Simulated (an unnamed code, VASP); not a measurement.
One calculation of ZnP, two programs

The input INCAR:

```
SYSTEM = ZnP
ALGO = Normal
EDIFF = 1E-6
ENCUT = 520
GGA = PS
ISIF = 2
ISMEAR = -1
LASPH = .TRUE.
LCHARG = .FALSE.
LREAL = .FALSE.
LWAVE = .FALSE.
NBANDS = 16
NELM = 80
PREC = Accurate
SIGMA = 0.05
```

Contents of KPOINTS:

```
k-points
0
G
  8 8 8
  0 0 0
```

File POSCAR:

```
ZnP
1.0
    3.4193851600      0.0000000000      0.0000000000
    0.0000000000      3.4193851600      0.0000000000
    0.0000000000      0.0000000000      3.4193851600
Zn P
1 1
Direct
    0.0000000000      0.0000000000      0.0000000000
    0.5000000000      0.5000000000      0.5000000000
```

File KPOINTS_OPT:

```
path GXMGRX,MR
15
line-mode
reciprocal
 0.0000000000  0.0000000000  0.0000000000  G
 0.0000000000  0.5000000000  0.0000000000  X

 0.0000000000  0.5000000000  0.0000000000  X
 0.5000000000  0.5000000000  0.0000000000  M

 0.5000000000  0.5000000000  0.0000000000  M
 0.0000000000  0.0000000000  0.0000000000  G

 0.0000000000  0.0000000000  0.0000000000  G
 0.5000000000  0.5000000000  0.5000000000  R

 0.5000000000  0.5000000000  0.5000000000  R
 0.0000000000  0.5000000000  0.0000000000  X

 0.5000000000  0.5000000000  0.0000000000  M
 0.5000000000  0.5000000000  0.5000000000  R
```

The input input.yaml:

```yaml
crystal:
  lattice:
    - [3.41938516, 0.0, 0.0]
    - [0.0, 3.41938516, 0.0]
    - [0.0, 0.0, 3.41938516]
  atoms:
    - { symbol: Zn, position: [0.0, 0.0, 0.0] }
    - { symbol: P, position: [0.5, 0.5, 0.5] }
hamiltonian:
  xc: pbesol
  pseudopotentials: { kind: paw }
kpoints:
  mp_grid: { grid: [8, 8, 8] }
  band_path:
    path:
      - [[0.0, 0.0, 0.0], [0.0, 0.5, 0.0], [0.5, 0.5, 0.0], [0.0, 0.0, 0.0], [0.5, 0.5, 0.5], [0.0, 0.5, 0.0]]
      - [[0.5, 0.5, 0.0], [0.5, 0.5, 0.5]]
    npoints: 14
scf:
  occupations: { method: fermi_dirac, width: 0.05 }
  n_extra_bands: 6
output:
  forces: true
  stress: true
  eigenvalues: true
  fatbands: false
```

The cell was built by a generator and needn't be a form met in nature.

Alike in both runs: task band structure; functional PBEsol; k mesh 8 × 8 × 8; occupations fermi-dirac, width 0.05 eV; no spin polarisation.

|  | VASP | unnamed code |
| --- | --- | --- |
| version | VASP 6.6.1 | unnamed code |
| potentials or method | VASP PAW PBE potentials, release 64 (Zn, P) | unnamed-code PAW |
| plane-wave cutoff (eV) | 520 | 420 |
| valence electrons in the cell | 17 | 17 |

|  | VASP | unnamed code | unnamed code less VASP |
| --- | --- | --- | --- |
| gap on the k mesh at the Fermi level (eV) | none | none | - |
| pressure (GPa) | -14.8 | -14.8 | -0.02 |

A gap of «none» marks a metal or a gap that the smearing closes. With one functional, cell and mesh, what is left measures potentials, basis and numerics.

Caveats: the PAW data sets were made with another functional, which shifts forces and pressure a little (VASP); the PAW data sets come from PBE, with cores solved anew for the run's functional, which leaves a small shift of forces and pressure (unnamed code).

Time and hardware:

- unnamed code: 1.3 s of wall time on 2 threads of an Arm Neoverse V2, started by `dft run input.yaml --threads 2 --pin off --max-ram 5632MiB --backend cpu --events-out ev --progress --plain --runs-dir out`.

Each time is that of a single run on a host shared with other jobs, which can slow it. A run may also have computed things that aren't shown. The unnamed code was a development build.
